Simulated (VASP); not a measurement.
Output of a VASP run:

File OSZICAR:
```
...
DAV:  13    -0.188429939596E+03   -0.10774E-04   -0.13703E-06   930   0.819E-03    0.167E-04
DAV:  14    -0.188429938214E+03    0.13828E-05   -0.66391E-07   928   0.603E-03
  15 F= -.18842994E+03 E0= -.18842994E+03  d E =-.223200E-03
       N       E                     dE             d eps       ncg     rms          rms(c)
DAV:   1    -0.188429955541E+03   -0.15945E-04   -0.80723E-04  1533   0.138E-01    0.500E-03
DAV:   2    -0.188429934134E+03    0.21407E-04   -0.26154E-05  1234   0.311E-02    0.324E-03
DAV:   3    -0.188429869578E+03    0.64556E-04   -0.97860E-06  1050   0.230E-02    0.204E-03
DAV:   4    -0.188429996963E+03   -0.12738E-03   -0.73353E-06  1050   0.202E-02    0.826E-04
DAV:   5    -0.188429897747E+03    0.99215E-04   -0.51383E-06  1026   0.171E-02    0.375E-04
DAV:   6    -0.188429903196E+03   -0.54489E-05   -0.11094E-06   930   0.750E-03
  16 F= -.18842990E+03 E0= -.18842990E+03  d E =-.188183E-03
       N       E                     dE             d eps       ncg     rms          rms(c)
DAV:   1    -0.188429986144E+03   -0.88397E-04   -0.13585E-01  1530   0.180E+00    0.647E-02
DAV:   2    -0.188429813711E+03    0.17243E-03   -0.28717E-03  1663   0.255E-01    0.435E-02
DAV:   3    -0.188429795687E+03    0.18024E-04   -0.24668E-04  1602   0.114E-01    0.291E-02
DAV:   4    -0.188430374420E+03   -0.57873E-03   -0.19781E-04  1550   0.121E-01    0.828E-03
DAV:   5    -0.188429903166E+03    0.47125E-03   -0.24549E-04  1541   0.112E-01    0.728E-03
DAV:   6    -0.188429894055E+03    0.91105E-05   -0.14716E-05  1248   0.257E-02
  17 F= -.18842989E+03 E0= -.18842989E+03  d E =0.914104E-05
       N       E                     dE             d eps       ncg     rms          rms(c)
DAV:   1    -0.188429855168E+03    0.47998E-04   -0.68069E-04  1568   0.129E-01    0.613E-03
DAV:   2    -0.188430208093E+03   -0.35292E-03   -0.86057E-05  1522   0.698E-02    0.526E-03
DAV:   3    -0.188429922343E+03    0.28575E-03   -0.16641E-05  1088   0.320E-02    0.305E-03
DAV:   4    -0.188430226173E+03   -0.30383E-03   -0.11129E-05  1134   0.266E-02    0.156E-03
DAV:   5    -0.188429999365E+03    0.22681E-03   -0.68389E-06  1059   0.199E-02    0.438E-04
DAV:   6    -0.188430007616E+03   -0.82511E-05   -0.11165E-06   936   0.827E-03
  18 F= -.18843001E+03 E0= -.18843001E+03  d E =-.104420E-03
       N       E                     dE             d eps       ncg     rms          rms(c)
DAV:   1    -0.188430159359E+03   -0.15999E-03   -0.50952E-02  1530   0.107E+00    0.410E-02
DAV:   2    -0.188430619816E+03   -0.46046E-03   -0.11968E-03  1646   0.170E-01    0.265E-02
DAV:   3    -0.188430143061E+03    0.47675E-03   -0.17748E-04  1601   0.931E-02    0.181E-02
DAV:   4    -0.188430833863E+03   -0.69080E-03   -0.89745E-05  1488   0.744E-02    0.908E-03
DAV:   5    -0.188429962251E+03    0.87161E-03   -0.14287E-04  1520   0.882E-02    0.341E-03
DAV:   6    -0.188430270230E+03   -0.30798E-03   -0.40627E-05  1436   0.495E-02    0.278E-03
DAV:   7    -0.188430091600E+03    0.17863E-03   -0.63242E-06  1132   0.192E-02    0.186E-03
DAV:   8    -0.188430122736E+03   -0.31136E-04   -0.52898E-06  1131   0.153E-02    0.723E-04
DAV:   9    -0.188430141088E+03   -0.18352E-04   -0.41145E-06   978   0.143E-02    0.575E-04
DAV:  10    -0.188430174051E+03   -0.32962E-04   -0.17821E-06   942   0.105E-02    0.324E-04
DAV:  11    -0.188430182710E+03   -0.86597E-05   -0.10311E-06   933   0.803E-03
  19 F= -.18843018E+03 E0= -.18843018E+03  d E =-.175094E-03
```

### OUTCAR
```
------------------------ aborting loop because EDIFF is reached ----------------------------------------
  FORCE on cell =-STRESS in cart. coord.  units (eV):
  Direction    XX          YY          ZZ          XY          YZ          ZX
  --------------------------------------------------------------------------------------
  Total       -1.2084268     -1.6186555     -2.1680681      0.0000000      0.0000000      0.0000000
  in kB       -6.9416111     -9.2981031    -12.4541140      0.0000000      0.0000000      0.0000000
  external PRESSURE =      -9.5646094 kB  Pullay stress =       0.0000000 kB
  volume of cell :      278.91
      direct lattice vectors                 reciprocal lattice vectors
     4.211836489  0.000000000  0.000000000     0.237426121  0.000000000  0.000000000
     0.000000000  2.546443058  0.000000000     0.000000000  0.392704638  0.000000000
     0.000000000  0.000000000 26.005498806     0.000000000  0.000000000  0.038453406
 POSITION                                       TOTAL-FORCE (eV/Angst)
 -----------------------------------------------------------------------------------
      0.12508      0.00000     17.56240         0.007371      0.000000      0.008251
      2.07869      1.27322     17.16821        -0.004146      0.000000     -0.019774
      0.02199      1.27322     15.55007         0.001452      0.000000      0.004745
      2.09698      0.00000     14.85505        -0.000747      0.000000     -0.020414
      0.00261      0.00000     13.36715        -0.000162      0.000000     -0.005012
      2.10853      1.27322     12.63834        -0.000162      0.000000      0.005012
      4.20290      1.27322     11.15045        -0.000747      0.000000      0.020414
      2.12791      0.00000     10.45543         0.001452      0.000000     -0.004745
      4.18461      0.00000      8.83729        -0.004146      0.000000      0.019774
      2.23099      1.27322      8.44310         0.007371      0.000000     -0.008251
      1.50418      0.00000     17.73477         0.001916      0.000000     -0.005198
      3.65613      1.27322     17.14690        -0.011105      0.000000      0.004032
      1.57505      1.27322     15.56563         0.011822      0.000000     -0.018164
      3.68205      0.00000     14.85907        -0.001153      0.000000      0.000920
      1.57810      0.00000     13.36199        -0.005249      0.000000     -0.003016
      3.68402      1.27322     12.64351        -0.005249      0.000000      0.003016
      1.57613      1.27322     11.14643        -0.001153      0.000000     -0.000920
      3.68097      0.00000     10.43987         0.011822      0.000000      0.018164
      1.55021      0.00000      8.85860        -0.011105      0.000000     -0.004032
      3.61010      1.27322      8.27073         0.001916      0.000000      0.005198
 -----------------------------------------------------------------------------------
    total drift:                                0.006956      0.000000     -0.000009
  FREE ENERGIE OF THE ION-ELECTRON SYSTEM (eV)
  ---------------------------------------------------
  free  energy   TOTEN  =      -188.4301827102 eV

  energy  without entropy=     -188.4301827102  energy(sigma->0) =     -188.43018271

 reached required accuracy - stopping structural energy minimisation
```
(Selected blocks of OUTCAR.)

**POSCAR**
```
BN(100) slab
1
    4.2118364887     0.0000000000     0.0000000000
    0.0000000000     2.5464430585     0.0000000000
    0.0000000000     0.0000000000    26.0054988061
B N
10 10
Direct
  0.0218075007   0.0000000000   0.6747241939
  0.4905793717   0.5000000000   0.6608674908
  0.0037086658   0.5000000000   0.5983429430
  0.4993247803   0.0000000000   0.5708914503
  0.0004662989   0.0000000000   0.5141159009
  0.5004662989   0.5000000000   0.4858840991
  0.9993247803   0.5000000000   0.4291085497
  0.5037086658   0.0000000000   0.4016570570
  0.9905793717   0.0000000000   0.3391325092
  0.5218075007   0.5000000000   0.3252758061
  0.3650085334   0.0000000000   0.6817475541
  0.8692661517   0.5000000000   0.6610857812
  0.3742989782   0.5000000000   0.5987561282
  0.8755865567   0.0000000000   0.5716403701
  0.3749531627   0.0000000000   0.5136471961
  0.8749531627   0.5000000000   0.4863528039
  0.3755865567   0.5000000000   0.4283596299
  0.8742989782   0.0000000000   0.4012438718
  0.3692661517   0.0000000000   0.3389142188
  0.8650085334   0.5000000000   0.3182524459
```

**Question.** Reconstruct the remaining input files.

**Answer.** Several could match; the one computed here: the input of the run itself, r2SCAN meta-GGA, plane waves, VASP's PBE PAW potentials (set 64).

INCAR:
```
! general
SYSTEM =BN(100) slab
PREC   =Normal
ENCUT  =450
LREAL  =Auto
LASPH  =.True.

! electronic loop
EDIFF  =1E-5
NELM   =100
NELMIN =4
ALGO   =Normal
LMIXTAU=.True.

! smearing
ISMEAR =0
SIGMA  =0.05

! functional
METAGGA=R2SCAN

! ions
IBRION =2
NSW    =120
ISIF   =2
EDIFFG =-0.03

! output
LWAVE  =.True.
LCHARG =.False.

! other
LDIPOL =.True.
IDIPOL =3
DIPOL  =0.5 0.5 0.5
```

KPOINTS:
```
kpoints
0
Gamma
 5 8 1
```

POTCAR, in this order: B N (PBE.64 set). Program: vasp_std.

The cell is held fixed (ISIF=2): only the atoms relax, and the printed stress isn't relaxed away.

The cell is a thin slab with vacuum, built from BN (wurtzite, a metastable high-pressure form): (100) face.
